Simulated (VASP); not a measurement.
# GeBr2 in VASP: single point with PBEsol

Aim: the single point of GeBr2 with PBEsol.

Program: VASP 6.6.1. These are calculated values, not measurements. Logs are shortened: lines on timing, memory, paths and dates and some standing lists are left out, and cuts for length are marked.

**1. The cell of the first run**

The typed cell holds 3 atoms: a = 3.739 Å, b = 3.739 Å, c = 6.057 Å, α = 90.00°, β = 90.00°, γ = 60.00°.

**2. Single point, PBEsol**

INCAR reads:

```
SYSTEM = GeBr2
PREC = Accurate
ENCUT = 500
EDIFF = 1E-6
ISMEAR = -1
SIGMA = 0.014
LREAL = .FALSE.
LASPH = .TRUE.
NELM = 120
ALGO = Normal
ISIF = 2
LWAVE = .FALSE.
LCHARG = .TRUE.
GGA = PS
LELF = .TRUE.
LVHAR = .TRUE.
NBANDS = 21
GGA_COMPAT = .FALSE.
```

KPOINTS reads:

```
regular mesh
0
G
  8 8 4
  0 0 0
```

POSCAR reads:

```
GeBr2
1.0
    1.8694850000      3.2380390000      0.0000000000
   -1.8694850000      3.2380390000      0.0000000000
    0.0000000000      0.0000000000      6.0565890000
Ge Br
1 2
Direct
    0.0000000000      0.0000000000      0.0000000000
    0.3333000000      0.3334000000      0.2500000000
    0.3334000000      0.3333000000      0.7500000000
```

Potentials or basis: VASP PAW PBE potentials, release 64 (Ge_d, Br).

On the command line:

```sh
> cat potpaw_PBE.64/Ge_d/POTCAR potpaw_PBE.64/Br/POTCAR > POTCAR
> mpirun -np 1 vasp_std > vasp.out
```

OUTCAR:

```text
SYSTEM = GeBr2
   PREC = Accurate
   ENCUT = 500
   EDIFF = 1E-6
   ISMEAR = -1
   LREAL = .FALSE.
   LASPH = .TRUE.
   NELM = 120
   ISIF = 2
   GGA = PS

 ion  position               nearest neighbor table
   1  0.000  0.000  0.000-   2 2.64   3 2.64   2 2.64   3 2.64   2 2.64   3 2.64
   2  0.333  0.333  0.250-   1 2.64   1 2.64   1 2.64
   3  0.333  0.333  0.750-   1 2.64   1 2.64   1 2.64

  LATTYP: Found a hexagonal cell.
 ALAT       =     3.7389665324
 C/A-ratio  =     1.6198564356

  Lattice vectors:

 A1 = (   1.8694850000,  -3.2380390000,   0.0000000000)
 A2 = (   1.8694850000,   3.2380390000,   0.0000000000)
 A3 = (   0.0000000000,   0.0000000000,   6.0565890000)

Analysis of symmetry for initial positions (statically):
=====================================================================
 Subroutine PRICEL returns:
 Original cell was already a primitive cell.

 Routine SETGRP: Setting up the symmetry group for a
 hexagonal supercell.

 Subroutine GETGRP returns: Found  2 space group operations
 (whereof  2 operations were pure point group operations)
 out of a pool of 24 trial point group operations.

The static configuration has the point symmetry C_2 .

Analysis of symmetry for dynamics (positions and initial velocities):
=====================================================================
 Subroutine PRICEL returns:
 Original cell was already a primitive cell.

 Routine SETGRP: Setting up the symmetry group for a
 hexagonal supercell.

 Subroutine GETGRP returns: Found  2 space group operations
 (whereof  2 operations were pure point group operations)
 out of a pool of 24 trial point group operations.

The dynamic configuration has the point symmetry C_2 .

 Subroutine INISYM returns: Found  2 space group operations
 (whereof  2 operations are pure point group operations),
 and found     1 'primitive' translations

----------------------------------------------------------------------------------------

                                     Primitive cell

  volume of cell :      73.3267

  direct lattice vectors                    reciprocal lattice vectors
     1.869485000  3.238039000  0.000000000     0.267453336  0.154414447  0.000000000
    -1.869485000  3.238039000  0.000000000    -0.267453336  0.154414447  0.000000000
     0.000000000  0.000000000  6.056589000     0.000000000  0.000000000  0.165109437

  length of vectors
     3.738966532  3.738966532  6.056589000     0.308828607  0.308828607  0.165109437

  position of ions in fractional coordinates (direct lattice)
     0.000000000  0.000000000  0.000000000
     0.333300000  0.333400000  0.250000000
     0.333400000  0.333300000  0.750000000

  ion indices of the primitive-cell ions
   primitive index   ion index
                 1           1
                 2           2
                 3           3

----------------------------------------------------------------------------------------

 KPOINTS: regular mesh

Automatic generation of k-mesh.
 Grid dimensions read from file:
 generate k-points for:    8    8    4

 Generating k-lattice:

  Cartesian coordinates                     Fractional coordinates (reciprocal lattice)
     0.033431667  0.019301806  0.000000000     0.125000000  0.000000000  0.000000000
    -0.033431667  0.019301806  0.000000000     0.000000000  0.125000000  0.000000000
     0.000000000  0.000000000  0.041277359     0.000000000  0.000000000  0.250000000

  Length of vectors
     0.038603576  0.038603576  0.041277359

  Shift w.r.t. Gamma in fractional coordinates (k-lattice)
     0.000000000  0.000000000  0.000000000

 Subroutine IBZKPT returns following result:
 ===========================================

 Found     78 irreducible k-points:

 Following reciprocal coordinates:
            Coordinates               Weight
  0.000000  0.000000  0.000000      1.000000
  0.125000  0.000000  0.000000      4.000000
  0.125000  0.125000  0.000000      2.000000
  0.250000  0.000000  0.000000      4.000000
  0.250000  0.250000  0.000000      2.000000
  0.375000  0.000000  0.000000      4.000000
[... 16 lines left out ...]
  0.125000  0.000000  0.250000      4.000000
  0.125000  0.125000  0.250000      4.000000
 [... further k-points ...]
   k-points           NKPTS =     78   k-points in BZ     NKDIM =     78   number of bands    NBANDS=     21
   number of dos      NEDOS =    301   number of ions     NIONS =      3
   total plane-waves  NPLWV =  37632
   dimension x,y,z NGX =    28 NGY =   28 NGZ =   48
   dimension x,y,z NGXF=    56 NGYF=   56 NGZF=   96
   ions per type =               1   2
   NGX,Y,Z   is equivalent  to a cutoff of  12.45, 12.45, 13.18 a.u.
   NGXF,Y,Z  is equivalent  to a cutoff of  24.90, 24.90, 26.35 a.u.
 SYSTEM =  GeBr2
   PREC   = accura    normal or accurate (medium, high low for compatibility)
   ISTART =      0    job   : 0-new  1-cont  2-samecut
   ICHARG =      2    charge: 1-file 2-atom 10-const
   ISPIN  =      1    spin polarized calculation?
   LNONCOLLINEAR =      F non collinear calculations
   LSORBIT =      F    spin-orbit coupling
   LASPH  =      T    aspherical Exc in radial PAW
   ENCUT  =  500.0 eV  36.75 Ry    6.06 a.u.   6.82  6.82 11.04*2*pi/ulx,y,z
   NELM   =    120;   NELMIN=  2; NELMDL= -5     # of ELM steps
   EDIFF  = 0.1E-05   stopping-criterion for ELM
   LREAL  =      F    real-space projection
   EDIFFG = 0.1E-04   stopping-criterion for IOM
   NSW    =      0    number of steps for IOM
   IBRION =     -1    ionic relax: 0-MD 1-quasi-New 2-CG
   NFREE  =      0    steps in history (QN), initial steepest desc. (CG)
   ISIF   =      2    stress and relaxation
   ISYM   =      2    0-nonsym 1-usesym 2-fastsym
   POTIM  = 0.5000    time-step for ionic-motion
   TEBEG  =    0.0;   TEEND  =   0.0 temperature during run
   PSTRESS=    0.0 pullay stress
   NELECT =      28.0000    total number of electrons
   NUPDOWN=      -1.0000    fix difference up-down
   EMIN   =  10.00;   EMAX   =-10.00  energy-range for DOS
   EFERMI =   0.00;   METHOD = LEGACY
   ISMEAR =    -1;   SIGMA  =   0.01  broadening in eV -4-tet -1-fermi 0-gaus
   EFERMI_NEDOS =   21; number of points for ismear=-14 and -15
   IALGO  =     38    algorithm
   IMIX   =      4    mixing-type and parameters
     AMIX     =   0.40;   BMIX     =  1.00
     AMIX_MAG =   1.60;   BMIX_MAG =  1.00
  volume/ion in A,a.u.               =      24.44       164.94
  Fermi-wavevector in a.u.,A,eV,Ry     =   1.187700  2.244428 19.192807  1.410631
  Thomas-Fermi vector in A             =   2.323846
   LORBIT       =      0    0 simple, 1 ext, 2 COOP (PROOUT), +10 PAW based schemes
   GGA     = PS    functional components
   LHFCALC =     F    Hartree Fock is set to
   AEXX    =    0.0000 exact exchange contribution
   IVDW    =     0    specifies the selected vdW correction
   LEPSILON=     F    determine dielectric tensor
   LRPA    =     F    only Hartree local field effects (RPA)
 non-spin polarized calculation
  energy-cutoff  :      500.00
  volume of cell :       73.33
 maximum number of plane-waves:      1882
   NGX = 13   NGY = 13   NGZ = 23

 number of electron      28.0000005 magnetization

 Free energy of the ion-electron system (eV)
  ---------------------------------------------------
  ext. energy  EPLUGINS =         0.00000000
  ---------------------------------------------------
  free energy    TOTEN  =        -9.03856201 eV

  energy without entropy =       -9.03856201  energy(sigma->0) =       -9.03856201

 E-fermi :   3.7215     XC(G=0):  -9.5075

 val. band max:        3.4171014722   @ k =  -0.1250   0.1250   0.5000
 cond. band min:       4.9880469478   @ k =   0.5000   0.5000   0.0000
 fundamental gap:      1.5709454756
 Fermi energy:         3.7215123299

 k-point     1 :       0.0000    0.0000    0.0000
  band No.  band energies     occupation
      1     -20.9806      2.00000
      2     -20.9806      2.00000
      3     -20.9533      2.00000
      4     -20.9533      2.00000
      5     -20.9465      2.00000
      6     -13.1762      2.00000
[... 13 lines left out ...]
     20      12.0637      0.00000
     21      12.0640      0.00000

 k-point     2 :       0.1250    0.0000    0.0000
  band No.  band energies     occupation
      1     -20.9814      2.00000
      2     -20.9787      2.00000
      3     -20.9554      2.00000
      4     -20.9537      2.00000
      5     -20.9454      2.00000
      6     -13.0698      2.00000
[... 13 lines left out ...]
     20      11.7282      0.00000
     21      12.0448      0.00000

 k-point     3 :       0.1250    0.1250    0.0000
  band No.  band energies     occupation
      1     -20.9814      2.00000
      2     -20.9787      2.00000
      3     -20.9554      2.00000
      4     -20.9537      2.00000
      5     -20.9454      2.00000
      6     -13.0698      2.00000
[... 13 lines left out ...]
     20      11.7285      0.00000
     21      12.0395      0.00000

 k-point     4 :       0.2500    0.0000    0.0000
  band No.  band energies     occupation
      1     -20.9835      2.00000
      2     -20.9740      2.00000
      3     -20.9602      2.00000
      4     -20.9545      2.00000
      5     -20.9427      2.00000
      6     -12.7899      2.00000
[... 13 lines left out ...]
     20      12.0873      0.00000
     21      12.4968      0.00000

 k-point     5 :       0.2500    0.2500    0.0000
  band No.  band energies     occupation
      1     -20.9835      2.00000
      2     -20.9740      2.00000
      3     -20.9603      2.00000
      4     -20.9545      2.00000
      5     -20.9427      2.00000
      6     -12.7899      2.00000
[... 13 lines left out ...]
     20      12.0874      0.00000
     21      12.4951      0.00000

 k-point     6 :       0.3750    0.0000    0.0000
  band No.  band energies     occupation
      1     -20.9857      2.00000
      2     -20.9693      2.00000
      3     -20.9651      2.00000
      4     -20.9553      2.00000
      5     -20.9399      2.00000
      6     -12.4676      2.00000
[... 13 lines left out ...]
     20      12.7797      0.00000
     21      12.8703      0.00000

 k-point     7 :       0.3750    0.3750    0.0000
  band No.  band energies     occupation
      1     -20.9857      2.00000
      2     -20.9694      2.00000
      3     -20.9651      2.00000
      4     -20.9553      2.00000
      5     -20.9399      2.00000
      6     -12.4677      2.00000
[... 13 lines left out ...]
     20      12.7797      0.00000
     21      12.8705      0.00000
[... 291 lines left out ...]
      1     -20.9818      2.00000
      2     -20.9710      2.00000
      3     -20.9661      2.00000
      4     -20.9581      2.00000
      5     -20.9385      2.00000
      6     -12.2165      2.00000
[... 13 lines left out ...]
     20      13.0330      0.00000
     21      13.4450      0.00000

 k-point    21 :       0.3750   -0.3750    0.0000
  band No.  band energies     occupation
      1     -20.9818      2.00000
      2     -20.9710      2.00000
      3     -20.9661      2.00000
      4     -20.9581      2.00000
      5     -20.9385      2.00000
      6     -12.2165      2.00000
[... 13 lines left out ...]
     20      13.0331      0.00000
     21      13.4450      0.00000

 k-point    22 :       0.0000    0.0000    0.2500
  band No.  band energies     occupation
      1     -20.9806      2.00000
      2     -20.9806      2.00000
      3     -20.9534      2.00000
      4     -20.9534      2.00000
      5     -20.9465      2.00000
      6     -13.0590      2.00000
[... 13 lines left out ...]
     20      12.4787      0.00000
     21      12.4869      0.00000

 k-point    23 :       0.1250    0.0000    0.2500
  band No.  band energies     occupation
      1     -20.9814      2.00000
      2     -20.9786      2.00000
      3     -20.9554      2.00000
      4     -20.9537      2.00000
      5     -20.9454      2.00000
      6     -12.9517      2.00000
[... 13 lines left out ...]
     20      11.9541      0.00000
     21      12.4710      0.00000

 k-point    24 :       0.1250    0.1250    0.2500
  band No.  band energies     occupation
      1     -20.9814      2.00000
      2     -20.9786      2.00000
      3     -20.9554      2.00000
      4     -20.9537      2.00000
      5     -20.9454      2.00000
      6     -12.9517      2.00000
[... 13 lines left out ...]
     20      11.9546      0.00000
     21      12.4707      0.00000

 [... further k-points ...]

------------------------ aborting loop because EDIFF is reached ----------------------------------------

  FORCE on cell =-STRESS in cart. coord.  units (eV):
  Direction    XX          YY          ZZ          XY          YZ          ZX
  --------------------------------------------------------------------------------------
  -------------------------------------------------------------------------------------
  Total        4.1368752      4.1362856     11.3804249      0.0000000      0.0000000      0.0021387
  in kB       90.3900954     90.3772130    248.6605563      0.0000000      0.0000000      0.0467303
  external PRESSURE =     143.1426216 kB  Pullay stress =       0.0000000 kB

 VOLUME and BASIS-vectors are now :
 -----------------------------------------------------------------------------
  energy-cutoff  :      500.00
  volume of cell :       73.33
      direct lattice vectors                 reciprocal lattice vectors
     1.869485000  3.238039000  0.000000000     0.267453336  0.154414447  0.000000000
    -1.869485000  3.238039000  0.000000000    -0.267453336  0.154414447  0.000000000
     0.000000000  0.000000000  6.056589000     0.000000000  0.000000000  0.165109437

 POSITION                                       TOTAL-FORCE (eV/Angst)
 -----------------------------------------------------------------------------------
      0.00000      0.00000      0.00000         0.000000      0.000399      0.000000
     -0.00019      2.15880      1.51415         0.000283     -0.000199      1.659885
      0.00019      2.15880      4.54244        -0.000283     -0.000199     -1.659885
 -----------------------------------------------------------------------------------
    total drift:                               -0.000000     -0.000012      0.000000

  FREE ENERGIE OF THE ION-ELECTRON SYSTEM (eV)
  ---------------------------------------------------
  free  energy   TOTEN  =        -9.0385620097 eV

  energy  without entropy=       -9.0385620097  energy(sigma->0) =       -9.03856201
```

Run time: 2.1 min. Hardware: 1 thread of Intel Xeon (Emerald Rapids), shared host; peak memory 0.25 GiB.

What came out:

```yaml
Free_energy: -9.0386 eV
Pressure: 14.3 GPa
Largest_force: 1.660 eV/Å
Band_gap_on_the_k_mesh: 1.57 eV (least direct gap 1.68 eV)
```

Forces in eV/Å, atoms in the order of the input:
```
Ge   0.000  0.000  0.000
Br   0.000  0.000  1.660
Br   0.000  0.000 -1.660
```

Caveat: the stress differs along the axes, from 9 to 25 GPa; the PAW data sets were made with another functional, which shifts forces and pressure a little. A k mesh can miss the band edges.
